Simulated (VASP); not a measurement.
# NaAuF3 (Pm-3m) in VASP: notebook

NaAuF3 is run at these levels: PBEsol+D4; tasks: single point.

All numbers are computed with VASP 6.6.1; they aren't measurements. Logs are shortened: lines on timing, memory, paths and dates and some standing lists are left out, and cuts for length are marked.

### 1 The cell of the first run

It takes space group Pm-3m (No. 221, cubic). Conventional cell: a = 4.336 Å, b = 4.336 Å, c = 4.336 Å, α = 90.00°, β = 90.00°, γ = 90.00°. Na (site symmetry m-3m) has 12 F at 3.07 Å and 8 Au at 3.76 Å within 4.0 Å. Au (site symmetry m-3m) has 6 F at 2.17 Å within 2.9 Å. Within 2.9 Å of F (site symmetry 4/mmm) lie 2 Au at 2.17 Å.

### 2 Single point, PBEsol+D4

INCAR reads:

```
ALGO = Normal
EDIFF = 1E-7
ENCUT = 520
GGA = PS
ISIF = 2
ISMEAR = 1
IVDW = 13
LASPH = True
LCHARG = True
LELF = True
LREAL = False
LVHAR = True
LWAVE = False
NBANDS = 28
NELM = 80
PREC = Accurate
SIGMA = 0.1
```

KPOINTS reads:

```
k-points
0
Gamma
  4 4 4
```

POSCAR reads:

```
NaAuF3
1.0
    4.3359534782      0.0000000000      0.0000000000
    0.0000000000      4.3359534782      0.0000000000
    0.0000000000      0.0000000000      4.3359534782
Na Au F
1 1 3
Direct
    0.0000000000      0.0000000000      0.0000000000
    0.5000000000      0.5000000000      0.5000000000
    0.5000000000      0.5000000000      0.0000000000
    0.0000000000      0.5000000000      0.5000000000
    0.5000000000      0.0000000000      0.5000000000
```

Potentials or basis: VASP PAW PBE potentials, release 64 (Na_pv, Au, F).

Started as:

```console
$ cat potpaw_PBE.64/Na_pv/POTCAR potpaw_PBE.64/Au/POTCAR potpaw_PBE.64/F/POTCAR > POTCAR
$ mpirun -np 1 vasp_std > vasp.out
```

OUTCAR:

```text
EDIFF = 1E-7
   ENCUT = 520
   GGA = PS
   ISIF = 2
   ISMEAR = 1
   IVDW = 13
   LASPH = True
   LREAL = False
   NELM = 80
   PREC = Accurate

 ion  position               nearest neighbor table
   1  0.000  0.000  0.000-
   2  0.500  0.500  0.500-   3 2.17   4 2.17   5 2.17   3 2.17   5 2.17   4 2.17
   3  0.500  0.500  0.000-   2 2.17   2 2.17
   4  0.000  0.500  0.500-   2 2.17   2 2.17
   5  0.500  0.000  0.500-   2 2.17   2 2.17

  LATTYP: Found a simple cubic cell.
 ALAT       =     4.3359534782

  Lattice vectors:

 A1 = (   4.3359534782,   0.0000000000,   0.0000000000)
 A2 = (   0.0000000000,   4.3359534782,   0.0000000000)
 A3 = (   0.0000000000,   0.0000000000,   4.3359534782)

Analysis of symmetry for initial positions (statically):
=====================================================================
 Subroutine PRICEL returns:
 Original cell was already a primitive cell.

 Routine SETGRP: Setting up the symmetry group for a
 simple cubic supercell.

 Subroutine GETGRP returns: Found 48 space group operations
 (whereof 48 operations were pure point group operations)
 out of a pool of 48 trial point group operations.

The static configuration has the point symmetry O_h .

Analysis of symmetry for dynamics (positions and initial velocities):
=====================================================================
 Subroutine PRICEL returns:
 Original cell was already a primitive cell.

 Routine SETGRP: Setting up the symmetry group for a
 simple cubic supercell.

 Subroutine GETGRP returns: Found 48 space group operations
 (whereof 48 operations were pure point group operations)
 out of a pool of 48 trial point group operations.

The dynamic configuration has the point symmetry O_h .

 Subroutine INISYM returns: Found 48 space group operations
 (whereof 48 operations are pure point group operations),
 and found     1 'primitive' translations

----------------------------------------------------------------------------------------

                                     Primitive cell

  volume of cell :      81.5181

  direct lattice vectors                    reciprocal lattice vectors
     4.335953478  0.000000000  0.000000000     0.230629781  0.000000000  0.000000000
     0.000000000  4.335953478  0.000000000     0.000000000  0.230629781  0.000000000
     0.000000000  0.000000000  4.335953478     0.000000000  0.000000000  0.230629781

  length of vectors
     4.335953478  4.335953478  4.335953478     0.230629781  0.230629781  0.230629781

  position of ions in fractional coordinates (direct lattice)
     0.000000000  0.000000000  0.000000000
     0.500000000  0.500000000  0.500000000
     0.500000000  0.500000000  0.000000000
     0.000000000  0.500000000  0.500000000
     0.500000000  0.000000000  0.500000000

  ion indices of the primitive-cell ions
   primitive index   ion index
                 1           1
                 2           2
                 3           3
                 4           4
                 5           5

----------------------------------------------------------------------------------------

 KPOINTS: k-points

Automatic generation of k-mesh.
 Grid dimensions read from file:
 generate k-points for:    4    4    4

 Generating k-lattice:

  Cartesian coordinates                     Fractional coordinates (reciprocal lattice)
     0.057657445  0.000000000  0.000000000     0.250000000  0.000000000  0.000000000
     0.000000000  0.057657445  0.000000000     0.000000000  0.250000000  0.000000000
     0.000000000  0.000000000  0.057657445     0.000000000  0.000000000  0.250000000

  Length of vectors
     0.057657445  0.057657445  0.057657445

  Shift w.r.t. Gamma in fractional coordinates (k-lattice)
     0.000000000  0.000000000  0.000000000

 Subroutine IBZKPT returns following result:
 ===========================================

 Found     10 irreducible k-points:

 Following reciprocal coordinates:
            Coordinates               Weight
  0.000000  0.000000  0.000000      1.000000
  0.250000  0.000000  0.000000      6.000000
  0.500000  0.000000  0.000000      3.000000
  0.250000  0.250000  0.000000     12.000000
  0.500000  0.250000  0.000000     12.000000
  0.500000  0.500000  0.000000      3.000000
  0.250000  0.250000  0.250000      8.000000
  0.500000  0.250000  0.250000     12.000000
  0.500000  0.500000  0.250000      6.000000
  0.500000  0.500000  0.500000      1.000000
   k-points           NKPTS =     10   k-points in BZ     NKDIM =     10   number of bands    NBANDS=     28
   number of dos      NEDOS =    301   number of ions     NIONS =      5
   total plane-waves  NPLWV =  32768
   dimension x,y,z NGX =    32 NGY =   32 NGZ =   32
   dimension x,y,z NGXF=    64 NGYF=   64 NGZF=   64
   ions per type =               1   1   3
   NGX,Y,Z   is equivalent  to a cutoff of  12.27, 12.27, 12.27 a.u.
   NGXF,Y,Z  is equivalent  to a cutoff of  24.54, 24.54, 24.54 a.u.
 SYSTEM =  unknown system
   PREC   = accura    normal or accurate (medium, high low for compatibility)
   ISTART =      0    job   : 0-new  1-cont  2-samecut
   ICHARG =      2    charge: 1-file 2-atom 10-const
   ISPIN  =      1    spin polarized calculation?
   LNONCOLLINEAR =      F non collinear calculations
   LSORBIT =      F    spin-orbit coupling
   LASPH  =      T    aspherical Exc in radial PAW
   ENCUT  =  520.0 eV  38.22 Ry    6.18 a.u.   8.06  8.06  8.06*2*pi/ulx,y,z
   NELM   =     80;   NELMIN=  2; NELMDL= -5     # of ELM steps
   EDIFF  = 0.1E-06   stopping-criterion for ELM
   LREAL  =      F    real-space projection
   EDIFFG = 0.1E-05   stopping-criterion for IOM
   NSW    =      0    number of steps for IOM
   IBRION =     -1    ionic relax: 0-MD 1-quasi-New 2-CG
   NFREE  =      0    steps in history (QN), initial steepest desc. (CG)
   ISIF   =      2    stress and relaxation
   ISYM   =      2    0-nonsym 1-usesym 2-fastsym
   POTIM  = 0.5000    time-step for ionic-motion
   TEBEG  =    0.0;   TEEND  =   0.0 temperature during run
   PSTRESS=    0.0 pullay stress
   NELECT =      39.0000    total number of electrons
   NUPDOWN=      -1.0000    fix difference up-down
   EMIN   =  10.00;   EMAX   =-10.00  energy-range for DOS
   EFERMI =   0.00;   METHOD = LEGACY
   ISMEAR =     1;   SIGMA  =   0.10  broadening in eV -4-tet -1-fermi 0-gaus
   EFERMI_NEDOS =   21; number of points for ismear=-14 and -15
   IALGO  =     38    algorithm
   IMIX   =      4    mixing-type and parameters
     AMIX     =   0.40;   BMIX     =  1.00
     AMIX_MAG =   1.60;   BMIX_MAG =  1.00
  volume/ion in A,a.u.               =      16.30       110.02
  Fermi-wavevector in a.u.,A,eV,Ry     =   1.280398  2.419602 22.305660  1.639420
  Thomas-Fermi vector in A             =   2.412828
   LORBIT       =      0    0 simple, 1 ext, 2 COOP (PROOUT), +10 PAW based schemes
   GGA     = PS    functional components
   LHFCALC =     F    Hartree Fock is set to
   AEXX    =    0.0000 exact exchange contribution
   IVDW    =    13    specifies the selected vdW correction
   LEPSILON=     F    determine dielectric tensor
   LRPA    =     F    only Hartree local field effects (RPA)
 non-spin polarized calculation
 Methfessel and Paxton  Order N= 1 SIGMA  =   0.10
  energy-cutoff  :      520.00
  volume of cell :       81.52
 maximum number of plane-waves:      2272
   NGX = 17   NGY = 17   NGZ = 17

 number of electron      38.9999947 magnetization

 Free energy of the ion-electron system (eV)
  ---------------------------------------------------
  ext. energy  EPLUGINS =         0.00000000
  ---------------------------------------------------
  free energy    TOTEN  =       -18.14411676 eV

  energy without entropy =      -18.14057621  energy(sigma->0) =      -18.14293658

 E-fermi :   1.8226     XC(G=0):  -8.8609

 val. band max:        1.5967964184   @ k =   0.5000   0.5000   0.2500
 cond. band min:       1.8536795264   @ k =   0.5000   0.2500   0.0000
 fundamental gap:      0.2568831080
 Fermi energy:         1.8225968424

 k-point     1 :       0.0000    0.0000    0.0000
  band No.  band energies     occupation
      1     -22.4307      2.00000
      2     -22.4307      2.00000
      3     -22.4307      2.00000
      4     -21.6270      2.00000
      5     -21.2858      2.00000
      6     -21.2858      2.00000
[... 20 lines left out ...]
     27      11.0339      0.00000
     28      15.4904      0.00000

 k-point     2 :       0.2500    0.0000    0.0000
  band No.  band energies     occupation
      1     -22.4378      2.00000
      2     -22.4305      2.00000
      3     -22.4305      2.00000
      4     -21.5636      2.00000
      5     -21.2851      2.00000
      6     -21.2776      2.00000
[... 20 lines left out ...]
     27      13.6092      0.00000
     28      13.6967      0.00000

 k-point     3 :       0.5000    0.0000    0.0000
  band No.  band energies     occupation
      1     -22.4446      2.00000
      2     -22.4304      2.00000
      3     -22.4304      2.00000
      4     -21.5000      2.00000
      5     -21.2831      2.00000
      6     -21.2676      2.00000
[... 20 lines left out ...]
     27      12.1298      0.00000
     28      12.1298      0.00000

 k-point     4 :       0.2500    0.2500    0.0000
  band No.  band energies     occupation
      1     -22.4375      2.00000
      2     -22.4342      2.00000
      3     -22.4304      2.00000
      4     -21.5035      2.00000
      5     -21.2796      2.00000
      6     -21.2730      2.00000
[... 20 lines left out ...]
     27      13.1133      0.00000
     28      13.2540      0.00000

 k-point     5 :       0.5000    0.2500    0.0000
  band No.  band energies     occupation
      1     -22.4411      2.00000
      2     -22.4340      2.00000
      3     -22.4302      2.00000
      4     -21.4445      2.00000
      5     -21.2756      2.00000
      6     -21.2632      2.00000
[... 20 lines left out ...]
     27      12.4630      0.00000
     28      12.8403      0.00000

 k-point     6 :       0.5000    0.5000    0.0000
  band No.  band energies     occupation
      1     -22.4377      2.00000
      2     -22.4377      2.00000
      3     -22.4300      2.00000
      4     -21.3965      2.00000
      5     -21.2585      2.00000
      6     -21.2585      2.00000
[... 20 lines left out ...]
     27      13.7975      0.00000
     28      13.7975      0.00000

 k-point     7 :       0.2500    0.2500    0.2500
  band No.  band energies     occupation
      1     -22.4370      2.00000
      2     -22.4330      2.00000
      3     -22.4330      2.00000
      4     -21.4419      2.00000
      5     -21.2726      2.00000
      6     -21.2726      2.00000
[... 20 lines left out ...]
     27      12.3360      0.00000
     28      13.5999      0.00000

 k-point     8 :       0.5000    0.2500    0.2500
  band No.  band energies     occupation
      1     -22.4383      2.00000
      2     -22.4339      2.00000
      3     -22.4318      2.00000
      4     -21.3826      2.00000
      5     -21.2724      2.00000
      6     -21.2611      2.00000
[... 20 lines left out ...]
     27      12.8306      0.00000
     28      13.1003      0.00000

 k-point     9 :       0.5000    0.5000    0.2500
  band No.  band energies     occupation
      1     -22.4355      2.00000
      2     -22.4355      2.00000
      3     -22.4317      2.00000
      4     -21.3290      2.00000
      5     -21.2591      2.00000
      6     -21.2591      2.00000
[... 20 lines left out ...]
     27      11.6245      0.00000
     28      11.6245      0.00000

 k-point    10 :       0.5000    0.5000    0.5000
  band No.  band energies     occupation
      1     -22.4333      2.00000
      2     -22.4333      2.00000
      3     -22.4333      2.00000
      4     -21.2607      2.00000
      5     -21.2607      2.00000
      6     -21.2607      2.00000
[... 20 lines left out ...]
     27       9.7358      0.00000
     28       9.7358      0.00000

------------------------ aborting loop because EDIFF is reached ----------------------------------------

  DFT-D4 for vdW energy calculation

  Edisp (eV):   -0.37487

  FORCE on cell =-STRESS in cart. coord.  units (eV):
  Direction    XX          YY          ZZ          XY          YZ          ZX
  --------------------------------------------------------------------------------------
  -------------------------------------------------------------------------------------
  Total       0.65282     0.65282     0.65282     0.00000     0.00000    -0.00000
  in kB      12.83077    12.83077    12.83077     0.00000     0.00000    -0.00000
  external pressure =       12.83 kB  Pullay stress =        0.00 kB

 VOLUME and BASIS-vectors are now :
 -----------------------------------------------------------------------------
  energy-cutoff  :      520.00
  volume of cell :       81.52
      direct lattice vectors                 reciprocal lattice vectors
     4.335953478  0.000000000  0.000000000     0.230629781  0.000000000  0.000000000
     0.000000000  4.335953478  0.000000000     0.000000000  0.230629781  0.000000000
     0.000000000  0.000000000  4.335953478     0.000000000  0.000000000  0.230629781

 POSITION                                       TOTAL-FORCE (eV/Angst)
 -----------------------------------------------------------------------------------
      0.00000      0.00000      0.00000         0.000000      0.000000      0.000000
      2.16798      2.16798      2.16798         0.000000      0.000000      0.000000
      2.16798      2.16798      0.00000         0.000000      0.000000      0.000000
      0.00000      2.16798      2.16798         0.000000      0.000000      0.000000
      2.16798      0.00000      2.16798         0.000000      0.000000      0.000000
 -----------------------------------------------------------------------------------
    total drift:                                0.000000     -0.000000     -0.000000

  FREE ENERGIE OF THE ION-ELECTRON SYSTEM (eV)
  ---------------------------------------------------
  free  energy   TOTEN  =       -18.5189916993 eV

  energy  without entropy=      -18.5154511495  energy(sigma->0) =      -18.51781152
```

Wall time 28 s (1 thread of Intel Xeon 8259CL, shared host); peak memory 0.19 GiB.

What came out:

| Quantity | Value |
| --- | --- |
| Free energy | -18.5190 eV |
| Pressure | 1.3 GPa |
| Band gap on the k mesh | zero (an odd number of electrons rules out a gap without spin polarisation) |
| Dispersion energy per atom | -0.075 eV |

Caveat: the k points lie up to 0.36 Å⁻¹ apart, too coarse for converged energies and pressures of a metal; the PAW data sets were made with another functional, which shifts forces and pressure a little; spin-orbit coupling is left out, which moves the levels of the heavy elements; an odd number of electrons without spin polarisation forces a metal; a magnetic or distorted state may lie lower.

(Part 1 of 2 ends here.)

The gap in the log of VASP goes by the Fermi energy; the results here count the filled bands.